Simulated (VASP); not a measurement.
Wanted: the native input for a VASP 6.6.1 run.

```yaml
Task: single point
Functional: PBE
Potentials_or_basis: VASP PAW PBE potentials, release 64 (Be, Ni)
Cutoff: 520 eV
k_mesh: 9 × 9 × 7
Occupations: fermi-dirac, width 0.05 eV
Spin: collinear spin, ferromagnetic start
Starting_moments: "[0.0, 0.0, 0.0, 0.0, 1.0] μB"
Further_INCAR_settings: ALGO = Normal; EDIFF = 1e-07; NBANDS = 21
```

The structure of Be4Ni lies in POSCAR:

```
Be4Ni
1.0
    3.5422415200      0.0000000000      0.0000000000
   -1.7711207600      3.0676711400      0.0000000000
    0.0000000000      0.0000000000      3.7286888500
Be Ni
4 1
Direct
    0.5000000000      0.0000000000      0.5000000000
    0.0000000000      0.5000000000      0.5000000000
    0.5000000000      0.5000000000      0.5000000000
    0.0000000000      0.0000000000      0.0000000000
    0.0000000000      0.0000000000      0.5000000000
```

The cell was built by a generator and needn't be a form met in nature.

The input as run:

INCAR

```
PREC = Accurate
ENCUT = 520
EDIFF = 1E-7
ISMEAR = -1
SIGMA = 0.05
LREAL = False
LASPH = True
NELM = 120
ALGO = Normal
ISIF = 2
LWAVE = False
LCHARG = False
ISPIN = 2
MAGMOM = 0 0 0 0 1
LORBIT = 11
LMAXMIX = 4
GGA = PE
NBANDS = 21
```

KPOINTS

```
Automatic mesh
0
Gamma
  9 9 7
```

Potentials or basis: VASP PAW PBE potentials, release 64 (Be, Ni).

Run with:

```console
$ cat potpaw_PBE.64/Be/POTCAR potpaw_PBE.64/Ni/POTCAR > POTCAR
$ mpirun -np 1 vasp_std > vasp.out
```

Results of the run:

* Pressure: 104.7 GPa
* Band gap on the k mesh: none (metal or under the smearing width)
* Net moment: 0.00 μB per cell
* Valence electrons inside the program's atomic spheres: Be 1.89, 1.15; Ni 10.92

Caveat: the pressure on the cell as given is tens of GPa.

Wall time 35 s on 1 thread of Intel(R) Xeon(R) 6975P-C (Granite Rapids), with other jobs on the host, peak memory 0.21 GiB.
